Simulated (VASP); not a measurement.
VASP input:

### INCAR
```
SYSTEM=PbTiO3
PREC=Accurate; ENCUT=520; LREAL=.False.
LASPH=.True.
EDIFF=1E-6; NELM=100; ALGO=Normal
LMAXMIX=4
ISMEAR=0; SIGMA=0.05
GGA=PS
IBRION=2; NSW=60; ISIF=3
EDIFFG=-0.02
LWAVE=.False.; LCHARG=.False.
```

### KPOINTS
```
Automatic mesh
0
Gamma
5 5 5
0 0 0
```

File POSCAR:
```
PbTiO3
1.0
  3.9226409776   0.0000000000   0.0000000000
  0.0000000000   3.9226409776   0.0000000000
  0.0000000000   0.0000000000   3.9226409776
Ti Pb O
1 1 3
Cart
  1.9613204888   1.9613204888   1.9613204888
  0.0000000000   0.0000000000   0.0000000000
  1.9613204888   0.0000000000   1.9613204888
  0.0000000000   1.9613204888   1.9613204888
  1.9613204888   1.9613204888   0.0000000000
```

POTCAR, in this order: Ti_sv Pb_d O (PBE.64 set). Program: vasp_std.

**Question.** Translate this PBEsol calculation to Quantum ESPRESSO's pw.x.

**Answer.** One equivalent input (not run):
```
&CONTROL
  calculation = 'vc-relax'
  pseudo_dir = './pseudo'
  outdir = './out'
  tprnfor = .true.
  tstress = .true.
  nstep = 60
  forc_conv_thr = 0.00078
/
&SYSTEM
  ibrav = 0
  nat = 5
  ntyp = 3
  ecutwfc = 84
  occupations = 'smearing'
  smearing = 'gaussian'
  degauss = 0.003675
  input_dft = 'pbesol'
/
&ELECTRONS
  conv_thr = 7.3e-08
  electron_maxstep = 100
/
&IONS
/
&CELL
/
ATOMIC_SPECIES
  Ti 47.867 Ti.upf
  Pb 207.200 Pb.upf
  O 15.999 O.upf
CELL_PARAMETERS angstrom
     3.9226410   -0.0000000   -0.0000000
    -0.0000000    3.9226410    0.0000000
     0.0000000   -0.0000000    3.9226410
ATOMIC_POSITIONS crystal
  Ti   0.5000000  0.5000000  0.5000000
  Pb   0.0000000  0.0000000  0.0000000
  O    0.5000000  0.0000000  0.5000000
  O    0.0000000  0.5000000  0.5000000
  O    0.5000000  0.5000000  0.0000000
K_POINTS automatic
  5 5 5 0 0 0
```
The two are equivalent in intent, not identical: the potentials are each code's own (VASP's PAW set, PseudoDojo norm-conserving files in pw.x), so ENCUT and ecutwfc are chosen apart and not converted; conv_thr bounds pw.x's estimated SCF error, while EDIFF bounds the energy change between steps; forc_conv_thr acts on force components and is met together with etot_conv_thr.

The compound is PbTiO3 in the cubic perovskite structure, the ideal cubic form; the compound distorts at low or room temperature. It was relaxed first. The start is the result of an earlier pass.
